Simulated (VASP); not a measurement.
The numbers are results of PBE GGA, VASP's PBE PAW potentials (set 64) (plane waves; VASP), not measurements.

VASP ran on this input.

INCAR:
```
ALGO=Normal
EDIFF=1E-6
ENCUT=400
GGA=PE
ISIF=2
ISMEAR=0
ISPIN=2
LASPH=T
LCHARG=F
LMAXMIX=4
LORBIT=11
LREAL=F
LWAVE=F
NELM=100
PREC=Accurate
SIGMA=0.05
SYSTEM=MnSi
```

File POSCAR:
```
MnSi
1
    4.5123852442    -0.0000000000     0.0000000000
    0.0000000000     4.5123852442     0.0000000000
   -0.0000000000    -0.0000000000     4.5123852442
Mn Si
4 4
Direct
  0.3632426954   0.1367573046   0.8632426954
  0.1367573046   0.8632426954   0.3632426954
  0.8632426954   0.3632426954   0.1367573046
  0.6367573046   0.6367573046   0.6367573046
  0.6546603590   0.8453396410   0.1546603590
  0.8453396410   0.1546603590   0.6546603590
  0.1546603590   0.6546603590   0.8453396410
  0.3453396410   0.3453396410   0.3453396410
```

File KPOINTS:
```
Automatic mesh
0
Gamma
8 8 8
0 0 0
```

POTCAR, in this order: Mn_pv Si (PBE.64 set). Program: vasp_std. The INCAR's line for the spin-polarised start is left out here.

The resulting files:

### OUTCAR
```
 ion  position               nearest neighbor table
   1  0.363  0.137  0.863-   5 2.28   6 2.37   7 2.37   8 2.37   7 2.52   8 2.52   6 2.52   2 2.77
                             2 2.77   3 2.77   4 2.77   3 2.77   4 2.77
   2  0.137  0.863  0.363-   6 2.28   5 2.37   7 2.37   8 2.37   5 2.52   7 2.52   8 2.52   1 2.77
                             1 2.77   3 2.77   3 2.77   4 2.77   4 2.77
   3  0.863  0.363  0.137-   7 2.28   6 2.37   5 2.37   8 2.37   6 2.52   5 2.52   8 2.52   1 2.77
                             4 2.77   2 2.77   2 2.77   1 2.77   4 2.77
   4  0.637  0.637  0.637-   8 2.28   6 2.37   7 2.37   5 2.37   6 2.52   5 2.52   7 2.52   2 2.77
                             3 2.77   1 2.77   3 2.77   1 2.77   2 2.77
   5  0.655  0.845  0.155-   1 2.28   2 2.37   3 2.37   4 2.37   3 2.52   4 2.52   2 2.52   8 2.79
                             6 2.79   6 2.79   8 2.79   7 2.79   7 2.79
   6  0.845  0.155  0.655-   2 2.28   1 2.37   3 2.37   4 2.37   1 2.52   3 2.52   4 2.52   8 2.79
                             5 2.79   5 2.79   7 2.79   7 2.79   8 2.79
   7  0.155  0.655  0.845-   3 2.28   2 2.37   1 2.37   4 2.37   2 2.52   1 2.52   4 2.52   8 2.79
                             8 2.79   5 2.79   6 2.79   6 2.79   5 2.79
   8  0.345  0.345  0.345-   4 2.28   2 2.37   3 2.37   1 2.37   2 2.52   1 2.52   3 2.52   5 2.79
                             6 2.79   7 2.79   7 2.79   5 2.79   6 2.79
  LATTYP: Found a simple cubic cell.
 ALAT       =     4.5123852442
 Subroutine PRICEL returns:
 Original cell was already a primitive cell.
 Subroutine GETGRP returns: Found 12 space group operations
The static configuration has the point symmetry C_3 .
 The point group associated with its full space group is T   .
The dynamic configuration has the point symmetry C_3 .
The overall configuration has the point symmetry C_3 .
 Subroutine INISYM returns: Found 12 space group operations
 Subroutine IBZKPT returns following result:
 Found     45 irreducible k-points:

 Following reciprocal coordinates:
            Coordinates               Weight
  0.000000  0.000000  0.000000      1.000000
  0.125000  0.000000  0.000000      6.000000
  0.250000  0.000000  0.000000      6.000000
  0.375000  0.000000  0.000000      6.000000
  0.500000  0.000000  0.000000      3.000000
  0.125000  0.125000  0.000000     12.000000
  0.250000  0.125000  0.000000     12.000000
 -0.125000  0.250000  0.000000     12.000000
  0.375000  0.125000  0.000000     12.000000
 -0.125000  0.375000  0.000000     12.000000
  0.500000  0.125000  0.000000      6.000000
 -0.125000  0.500000  0.000000      6.000000
  0.250000  0.250000  0.000000     12.000000
  0.375000  0.250000  0.000000     12.000000
 -0.250000  0.375000  0.000000     12.000000
  0.500000  0.250000  0.000000      6.000000
 -0.250000  0.500000  0.000000      6.000000
  0.375000  0.375000  0.000000     12.000000
  0.500000  0.375000  0.000000      6.000000
 -0.375000  0.500000  0.000000      6.000000
  0.500000  0.500000  0.000000      3.000000
  0.125000  0.125000  0.125000      8.000000
  0.250000  0.125000  0.125000     24.000000
  0.375000  0.125000  0.125000     24.000000
  0.500000  0.125000  0.125000     12.000000
  0.250000  0.250000  0.125000     24.000000
  0.375000  0.250000  0.125000     24.000000
 -0.250000  0.375000  0.125000     24.000000
  0.500000  0.250000  0.125000     12.000000
 -0.250000  0.500000  0.125000     12.000000
  0.375000  0.375000  0.125000     24.000000
  0.500000  0.375000  0.125000     12.000000
 -0.375000  0.500000  0.125000     12.000000
  0.500000  0.500000  0.125000      6.000000
  0.250000  0.250000  0.250000      8.000000
  0.375000  0.250000  0.250000     24.000000
  0.500000  0.250000  0.250000     12.000000
  0.375000  0.375000  0.250000     24.000000
  0.500000  0.375000  0.250000     12.000000
 -0.375000  0.500000  0.250000     12.000000
... (list of k-points cut short)
   k-points           NKPTS =     45   k-points in BZ     NKDIM =     45   number of bands    NBANDS=     42
   number of dos      NEDOS =    301   number of ions     NIONS =      8
   total plane-waves  NPLWV =  27000
...
```

### OSZICAR
```
       N       E                     dE             d eps       ncg     rms          rms(c)
DAV:   1     0.708442468628E+03    0.70844E+03   -0.31815E+04  8008   0.161E+03
DAV:   2    -0.884986874710E+01   -0.71729E+03   -0.69582E+03  7578   0.498E+02
DAV:   3    -0.686088001793E+02   -0.59759E+02   -0.57723E+02  9214   0.148E+02
DAV:   4    -0.703091051081E+02   -0.17003E+01   -0.16875E+01  9024   0.252E+01
DAV:   5    -0.703435345365E+02   -0.34429E-01   -0.34376E-01  9022   0.391E+00    0.353E+01
DAV:   6    -0.721016037248E+02   -0.17581E+01   -0.22269E+02  9372   0.993E+01    0.304E+01
DAV:   7    -0.614472336063E+02    0.10654E+02   -0.84031E+01  8500   0.629E+01    0.859E+00
DAV:   8    -0.614821109405E+02   -0.34877E-01   -0.32900E+00  8024   0.874E+00    0.301E+00
DAV:   9    -0.614316219782E+02    0.50489E-01   -0.34453E-01  9130   0.365E+00    0.120E+00
DAV:  10    -0.614294700222E+02    0.21520E-02   -0.15665E-02  8974   0.764E-01    0.573E-01
DAV:  11    -0.614278719574E+02    0.15981E-02   -0.32436E-03  8702   0.261E-01    0.238E-01
DAV:  12    -0.614279759968E+02   -0.10404E-03   -0.16435E-03  8748   0.264E-01    0.148E-01
DAV:  13    -0.614280669746E+02   -0.90978E-04   -0.12689E-04  8244   0.789E-02    0.630E-02
DAV:  14    -0.614280824603E+02   -0.15486E-04   -0.27398E-05  8486   0.262E-02    0.330E-02
DAV:  15    -0.614280844550E+02   -0.19947E-05   -0.96461E-06  7052   0.169E-02    0.646E-03
DAV:  16    -0.614280834581E+02    0.99693E-06   -0.90283E-07  4108   0.624E-03
   1 F= -.61428083E+02 E0= -.61426359E+02  d E =-.344878E-02  mag=     3.9655
```

### OUTCAR
```
------------------------ aborting loop because EDIFF is reached ----------------------------------------
  FORCE on cell =-STRESS in cart. coord.  units (eV):
  Direction    XX          YY          ZZ          XY          YZ          ZX
  --------------------------------------------------------------------------------------
  Total       -0.0484148     -0.0484148     -0.0484148     -0.0000000     -0.0000000      0.0000000
  in kB       -0.8442484     -0.8442484     -0.8442484     -0.0000000     -0.0000000      0.0000000
  external PRESSURE =      -0.8442484 kB  Pullay stress =       0.0000000 kB
  volume of cell :       91.88
      direct lattice vectors                 reciprocal lattice vectors
     4.512385244  0.000000000  0.000000000     0.221612284  0.000000000  0.000000000
     0.000000000  4.512385244  0.000000000     0.000000000  0.221612284  0.000000000
     0.000000000  0.000000000  4.512385244     0.000000000  0.000000000  0.221612284
 POSITION                                       TOTAL-FORCE (eV/Angst)
 -----------------------------------------------------------------------------------
      1.63909      0.61710      3.89528         0.010203     -0.010203      0.010203
      0.61710      3.89528      1.63909        -0.010203      0.010203      0.010203
      3.89528      1.63909      0.61710         0.010203      0.010203     -0.010203
      2.87329      2.87329      2.87329        -0.010203     -0.010203     -0.010203
      2.95408      3.81450      0.69789         0.007701     -0.007701      0.007701
      3.81450      0.69789      2.95408        -0.007701      0.007701      0.007701
      0.69789      2.95408      3.81450         0.007701      0.007701     -0.007701
      1.55831      1.55831      1.55831        -0.007701     -0.007701     -0.007701
 -----------------------------------------------------------------------------------
    total drift:                                0.000001      0.000003      0.000000
  FREE ENERGIE OF THE ION-ELECTRON SYSTEM (eV)
  ---------------------------------------------------
  free  energy   TOTEN  =       -61.4280834581 eV

  energy  without entropy=      -61.4246346799  energy(sigma->0) =      -61.42635907

 total charge

# of ion       s       p       d       tot
------------------------------------------
    1        0.335   6.391   5.292  12.019
    2        0.335   6.391   5.292  12.019
    3        0.335   6.391   5.292  12.019
    4        0.335   6.391   5.292  12.019
    5        0.744   0.907   0.000   1.651
    6        0.744   0.907   0.000   1.651
    7        0.744   0.907   0.000   1.651
    8        0.744   0.907   0.000   1.651
--------------------------------------------------
tot          4.315  29.196  21.168  54.679

 magnetization (x)

# of ion       s       p       d       tot
------------------------------------------
    1        0.001   0.007   1.041   1.049
    2        0.001   0.007   1.041   1.049
    3        0.001   0.007   1.041   1.049
    4        0.001   0.007   1.041   1.049
    5       -0.013  -0.035   0.000  -0.048
    6       -0.013  -0.035   0.000  -0.048
    7       -0.013  -0.035   0.000  -0.048
    8       -0.013  -0.035   0.000  -0.048
--------------------------------------------------
tot         -0.049  -0.112   4.165   4.005
```
(Selected blocks of OUTCAR.)

The run has a spin-polarised start. Other spin orders were not tried in this run.

The structure comes from a computed database's MnSi entry (P2_13); how it stands against other phases isn't given here. It was relaxed first.
